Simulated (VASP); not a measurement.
# Sr2TeO (P4/mmm) in VASP: a series of runs

Runs on Sr2TeO. Level: PBE. Tasks: relaxation of cell and atoms, single point.

Everything below comes from runs of VASP 6.6.1. Logs are shortened: lines on timing, memory, paths and dates and some standing lists are left out, and cuts for length are marked.

### 1 The cell of the first run

The structure is tetragonal, space group P4/mmm (No. 123). The conventional cell has a = 4.805 Å, b = 4.805 Å, c = 4.183 Å, α = 90.00°, β = 90.00°, γ = 90.00°. Sr (site symmetry mmm) is surrounded by 2 O at 2.40 Å. Around Te (site symmetry 4/mmm) lie 8 Sr at 3.19 Å. O (site symmetry 4/mmm) is surrounded by 4 Sr at 2.40 Å.

The cell was built by a generator and needn't be a form met in nature.

### 2 Relaxation of cell and atoms, PBE (species swapped into the SrFeO2 type (P4/mmm, No. 123))

Input file INCAR:

```
PREC     = Accurate       # precision mode
ENCUT    = 600            # plane-wave cutoff, eV
EDIFF    = 1E-7           # SCF threshold, eV
ISMEAR   = 0              # smearing method
SIGMA    = 0.1            # smearing width, eV
LREAL    = False          # projectors in reciprocal space
LASPH    = True           # aspherical terms in the spheres
NELM     = 80             # most SCF steps
ALGO     = Normal         # electronic algorithm
ISIF     = 3              # what is computed and relaxed
LWAVE    = False          # write WAVECAR
LCHARG   = False          # write CHGCAR
GGA      = PE             # functional
IBRION   = 2              # ionic algorithm
NSW      = 90             # ionic steps
EDIFFG   = -0.04          # ionic threshold
```

Input file KPOINTS:

```
regular mesh
0
Gamma
  4 4 4
```

Input file POSCAR:

```
Sr2TeO
1.0
    4.8045401900      0.0000000000      0.0000000000
    0.0000000000      4.8045401900      0.0000000000
    0.0000000000      0.0000000000      4.1830545700
Sr Te O
2 1 1
Direct
    0.5000000000      0.0000000000      0.0000000000
    0.0000000000      0.5000000000      0.0000000000
    0.5000000000      0.5000000000      0.5000000000
    0.0000000000      0.0000000000      0.0000000000
```

Potentials or basis: VASP PAW PBE potentials, release 64 (Sr_sv, Te, O).

Started as:

```console
$ cat potpaw_PBE.64/Sr_sv/POTCAR potpaw_PBE.64/Te/POTCAR potpaw_PBE.64/O/POTCAR > POTCAR
$ mpirun -np 1 vasp_std > vasp.out
```

OUTCAR:

```text
PREC = Accurate
   ENCUT = 600
   EDIFF = 1E-7
   ISMEAR = 0
   LREAL = False
   LASPH = True
   NELM = 80
   ISIF = 3
   GGA = PE
   IBRION = 2
   NSW = 90
   EDIFFG = -0.04

 ion  position               nearest neighbor table
   1  0.500  0.000  0.000-   4 2.40   4 2.40   3 3.19   3 3.19   3 3.19   3 3.19   2 3.40   2 3.40
                             2 3.40   2 3.40
   2  0.000  0.500  0.000-   4 2.40   4 2.40   3 3.19   3 3.19   3 3.19   3 3.19   1 3.40   1 3.40
                             1 3.40   1 3.40
   3  0.500  0.500  0.500-   1 3.19   2 3.19   1 3.19   2 3.19   1 3.19   1 3.19   2 3.19   2 3.19

   4  0.000  0.000  0.000-   1 2.40   2 2.40   2 2.40   1 2.40

  LATTYP: Found a simple tetragonal cell.
 ALAT       =     4.8045401900
 C/A-ratio  =     0.8706461814

  Lattice vectors:

 A1 = (   4.8045401900,   0.0000000000,   0.0000000000)
 A2 = (   0.0000000000,   4.8045401900,   0.0000000000)
 A3 = (   0.0000000000,   0.0000000000,   4.1830545700)

Analysis of symmetry for initial positions (statically):
=====================================================================
 Subroutine PRICEL returns:
 Original cell was already a primitive cell.

 Routine SETGRP: Setting up the symmetry group for a
 simple tetragonal supercell.

 Subroutine GETGRP returns: Found 16 space group operations
 (whereof 16 operations were pure point group operations)
 out of a pool of 16 trial point group operations.

The static configuration has the point symmetry D_4h.

Analysis of symmetry for dynamics (positions and initial velocities):
=====================================================================
 Subroutine PRICEL returns:
 Original cell was already a primitive cell.

 Routine SETGRP: Setting up the symmetry group for a
 simple tetragonal supercell.

 Subroutine GETGRP returns: Found 16 space group operations
 (whereof 16 operations were pure point group operations)
 out of a pool of 16 trial point group operations.

The dynamic configuration has the point symmetry D_4h.

 Subroutine INISYM returns: Found 16 space group operations
 (whereof 16 operations are pure point group operations),
 and found     1 'primitive' translations

----------------------------------------------------------------------------------------

                                     Primitive cell

  volume of cell :      96.5600

  direct lattice vectors                    reciprocal lattice vectors
     4.804540190  0.000000000  0.000000000     0.208136463  0.000000000  0.000000000
     0.000000000  4.804540190  0.000000000     0.000000000  0.208136463  0.000000000
     0.000000000  0.000000000  4.183054570     0.000000000  0.000000000  0.239059755

  length of vectors
     4.804540190  4.804540190  4.183054570     0.208136463  0.208136463  0.239059755

  position of ions in fractional coordinates (direct lattice)
     0.500000000  0.000000000  0.000000000
     0.000000000  0.500000000  0.000000000
     0.500000000  0.500000000  0.500000000
     0.000000000  0.000000000  0.000000000

  ion indices of the primitive-cell ions
   primitive index   ion index
                 1           1
                 2           2
                 3           3
                 4           4

----------------------------------------------------------------------------------------

 KPOINTS: regular mesh

Automatic generation of k-mesh.
 Grid dimensions read from file:
 generate k-points for:    4    4    4

 Generating k-lattice:

  Cartesian coordinates                     Fractional coordinates (reciprocal lattice)
     0.052034116  0.000000000  0.000000000     0.250000000  0.000000000  0.000000000
     0.000000000  0.052034116  0.000000000     0.000000000  0.250000000  0.000000000
     0.000000000  0.000000000  0.059764939     0.000000000  0.000000000  0.250000000

  Length of vectors
     0.052034116  0.052034116  0.059764939

  Shift w.r.t. Gamma in fractional coordinates (k-lattice)
     0.000000000  0.000000000  0.000000000

 Subroutine IBZKPT returns following result:
 ===========================================

 Found     18 irreducible k-points:

 Following reciprocal coordinates:
            Coordinates               Weight
  0.000000  0.000000  0.000000      1.000000
  0.250000  0.000000  0.000000      4.000000
  0.500000  0.000000  0.000000      2.000000
  0.250000  0.250000  0.000000      4.000000
  0.500000  0.250000  0.000000      4.000000
  0.500000  0.500000  0.000000      1.000000
[... 10 lines left out ...]
  0.500000  0.250000  0.500000      4.000000
  0.500000  0.500000  0.500000      1.000000
   k-points           NKPTS =     18   k-points in BZ     NKDIM =     18   number of bands    NBANDS=     20
   number of dos      NEDOS =    301   number of ions     NIONS =      4
   total plane-waves  NPLWV =  57600
   dimension x,y,z NGX =    40 NGY =   40 NGZ =   36
   dimension x,y,z NGXF=    80 NGYF=   80 NGZF=   72
   ions per type =               2   1   1
   NGX,Y,Z   is equivalent  to a cutoff of  13.84, 13.84, 14.31 a.u.
   NGXF,Y,Z  is equivalent  to a cutoff of  27.68, 27.68, 28.61 a.u.
 SYSTEM =  unknown system
   PREC   = accura    normal or accurate (medium, high low for compatibility)
   ISTART =      0    job   : 0-new  1-cont  2-samecut
   ICHARG =      2    charge: 1-file 2-atom 10-const
   ISPIN  =      1    spin polarized calculation?
   LNONCOLLINEAR =      F non collinear calculations
   LSORBIT =      F    spin-orbit coupling
   LASPH  =      T    aspherical Exc in radial PAW
   ENCUT  =  600.0 eV  44.10 Ry    6.64 a.u.   9.60  9.60  8.35*2*pi/ulx,y,z
   NELM   =     80;   NELMIN=  2; NELMDL= -5     # of ELM steps
   EDIFF  = 0.1E-06   stopping-criterion for ELM
   LREAL  =      F    real-space projection
   EDIFFG = -.4E-01   stopping-criterion for IOM
   NSW    =     90    number of steps for IOM
   IBRION =      2    ionic relax: 0-MD 1-quasi-New 2-CG
   NFREE  =      1    steps in history (QN), initial steepest desc. (CG)
   ISIF   =      3    stress and relaxation
   ISYM   =      2    0-nonsym 1-usesym 2-fastsym
   POTIM  = 0.5000    time-step for ionic-motion
   TEBEG  =    0.0;   TEEND  =   0.0 temperature during run
   PSTRESS=    0.0 pullay stress
   NELECT =      32.0000    total number of electrons
   NUPDOWN=      -1.0000    fix difference up-down
   EMIN   =  10.00;   EMAX   =-10.00  energy-range for DOS
   EFERMI =   0.00;   METHOD = LEGACY
   ISMEAR =     0;   SIGMA  =   0.10  broadening in eV -4-tet -1-fermi 0-gaus
   EFERMI_NEDOS =   21; number of points for ismear=-14 and -15
   IALGO  =     38    algorithm
   IMIX   =      4    mixing-type and parameters
     AMIX     =   0.40;   BMIX     =  1.00
     AMIX_MAG =   1.60;   BMIX_MAG =  1.00
  volume/ion in A,a.u.               =      24.14       162.90
  Fermi-wavevector in a.u.,A,eV,Ry     =   1.132902  2.140875 17.462635  1.283467
  Thomas-Fermi vector in A             =   2.269604
   LORBIT       =      0    0 simple, 1 ext, 2 COOP (PROOUT), +10 PAW based schemes
   GGA     = PE    functional components
   LHFCALC =     F    Hartree Fock is set to
   AEXX    =    0.0000 exact exchange contribution
   IVDW    =     0    specifies the selected vdW correction
   LEPSILON=     F    determine dielectric tensor
   LRPA    =     F    only Hartree local field effects (RPA)
 conjugate gradient relaxation of ions
 non-spin polarized calculation
 Gauss-broadening in eV      SIGMA  =   0.10
  energy-cutoff  :      600.00
  volume of cell :       96.56
 maximum number of plane-waves:      3264
 NGX is ok and might be reduce to    40
   NGX = 19   NGY = 19   NGZ = 17

--------------------------------------- Ionic step        1  -------------------------------------------

 number of electron      32.0000002 magnetization

 Free energy of the ion-electron system (eV)
  ---------------------------------------------------
  ext. energy  EPLUGINS =         0.00000000
  ---------------------------------------------------
  free energy    TOTEN  =       -18.70518239 eV

  energy without entropy =      -18.70518239  energy(sigma->0) =      -18.70518239

 E-fermi :   3.8038     XC(G=0):  -9.4079

 val. band max:        3.3775120129   @ k =   0.0000   0.0000   0.0000
 cond. band min:       4.4129305480   @ k =   0.0000   0.0000   0.0000
 fundamental gap:      1.0354185351
 Fermi energy:         3.8038047960

 k-point     1 :       0.0000    0.0000    0.0000
  band No.  band energies     occupation
      1     -30.3137      2.00000
      2     -30.1306      2.00000
      3     -12.8662      2.00000
      4     -12.8662      2.00000
      5     -12.4795      2.00000
      6     -12.2333      2.00000
[... 12 lines left out ...]
     19       6.3297      0.00000
     20       7.1706      0.00000
[... 563 lines left out ...]
 POSITION                                       TOTAL-FORCE (eV/Angst)
 -----------------------------------------------------------------------------------
      2.53857      0.00000      0.00000        -0.000000     -0.000000      0.000000
      0.00000      2.53857      0.00000         0.000000      0.000000      0.000000
      2.53857      2.53857      2.25524        -0.000000     -0.000000      0.000000
      5.07715      5.07715      4.51048         0.000000      0.000000      0.000000
 -----------------------------------------------------------------------------------
    total drift:                                0.000000      0.000000     -0.000000

  FREE ENERGIE OF THE ION-ELECTRON SYSTEM (eV)
  ---------------------------------------------------
  free  energy   TOTEN  =       -19.3378339195 eV

  energy  without entropy=      -19.3378339195  energy(sigma->0) =      -19.33783392

--------------------------------------- Ionic step        6  -------------------------------------------

 number of electron      32.0000005 magnetization

 Free energy of the ion-electron system (eV)
  ---------------------------------------------------
  ext. energy  EPLUGINS =         0.00000000
  ---------------------------------------------------
  free energy    TOTEN  =       -19.34631681 eV

  energy without entropy =      -19.34631681  energy(sigma->0) =      -19.34631681

 E-fermi :   2.5649     XC(G=0):  -8.5779

 val. band max:        2.0979322588   @ k =   0.0000   0.0000   0.0000
 cond. band min:       3.4022465606   @ k =   0.0000   0.0000   0.0000
 fundamental gap:      1.3043143017
 Fermi energy:         2.5648768335

 k-point     1 :       0.0000    0.0000    0.0000
  band No.  band energies     occupation
      1     -32.0400      2.00000
      2     -31.9412      2.00000
      3     -14.3805      2.00000
      4     -14.3805      2.00000
      5     -14.1420      2.00000
      6     -13.9971      2.00000
[... 12 lines left out ...]
     19       4.9849      0.00000
     20       5.2360      0.00000
[... 411 lines left out ...]
 POSITION                                       TOTAL-FORCE (eV/Angst)
 -----------------------------------------------------------------------------------
      2.52121      0.00000      0.00000        -0.000000     -0.000000      0.000000
      0.00000      2.52121      0.00000         0.000000      0.000000      0.000000
      2.52121      2.52121      2.30070        -0.000000     -0.000000      0.000000
      0.00000      0.00000      0.00000        -0.000000     -0.000000      0.000000
 -----------------------------------------------------------------------------------
    total drift:                                0.000000      0.000000     -0.000000

  FREE ENERGIE OF THE ION-ELECTRON SYSTEM (eV)
  ---------------------------------------------------
  free  energy   TOTEN  =       -19.3463168093 eV

  energy  without entropy=      -19.3463168093  energy(sigma->0) =      -19.34631681

 reached required accuracy - stopping structural energy minimisation
```

It took 1.8 min on 1 thread of Intel Xeon 6975P-C (Granite Rapids), shared host; peak memory 0.26 GiB.

What came out:

```yaml
Free_energy: -19.3463 eV
Relaxed_volume: 29.25 Å³/atom
Relaxed_cell: a = 5.042 Å, b = 5.042 Å, c = 4.601 Å, α = 90.00°, β = 90.00°, γ = 90.00°
Space_group_after_relaxing_to_0.05_Å: P4/mmm (No. 123)
Energy_gained_by_relaxing: 160.3 meV/atom
Ionic_steps: 6
Pressure_after_relaxing: 0.0 GPa
Band_gap_on_the_k_mesh: 1.30 eV, direct
```

Step by step:
```csv
step,energy change (eV),largest force (eV/Å),pressure (GPa),volume (Å³)
1,0.0000,0.0000,12.10,96.56
2,-0.5173,0.0000,-2.89,124.35
3,-0.6058,0.0000,0.13,115.17
4,-0.6058,0.0000,-0.03,115.56
5,-0.6327,0.0000,-0.04,116.27
6,-0.6411,0.0000,-0.03,116.99
```

Final structure:
```
Sr Te O
1.0
     5.04242    0.00000    0.00000
     0.00000    5.04242    0.00000
     0.00000    0.00000    4.60140
Sr Te O
2 1 1
Direct
  0.50000 0.00000 0.00000
  0.00000 0.50000 0.00000
  0.50000 0.50000 0.50000
  0.00000 0.00000 0.00000
```

Levels at points of the mesh, in eV from the valence-band top:
| k point | band 13 | band 14 | band 15 | band 16 | band 17 | band 18 | band 19 | band 20 |
| --- | --- | --- | --- | --- | --- | --- | --- | --- |
| (0.00, 0.00, 0.00) | -0.84 | -0.04 | -0.04 | 0.00 | 1.30 | 2.78 | 2.89 | 3.14 |
| (0.50, 0.00, 0.00) | -1.21 | -0.80 | -0.42 | -0.35 | 2.50 | 3.52 | 4.36 | 4.56 |
| (0.50, 0.50, 0.00) | -1.62 | -1.27 | -1.27 | -0.56 | 3.96 | 3.96 | 4.30 | 4.68 |
| (0.00, 0.00, 0.50) | -1.41 | -0.44 | -0.18 | -0.18 | 3.15 | 4.97 | 4.97 | 5.61 |
| (0.50, 0.00, 0.50) | -1.35 | -1.24 | -0.38 | -0.08 | 3.58 | 4.23 | 4.27 | 5.30 |
| (0.50, 0.50, 0.50) | -1.67 | -1.22 | -1.22 | -1.04 | 2.96 | 2.96 | 4.27 | 5.35 |

Caveat: the volume moved by over 15 % at a fixed basis, so the end points are rough; spin-orbit coupling is left out, which moves the levels of the heavy elements.

[end of part 1 of 2]
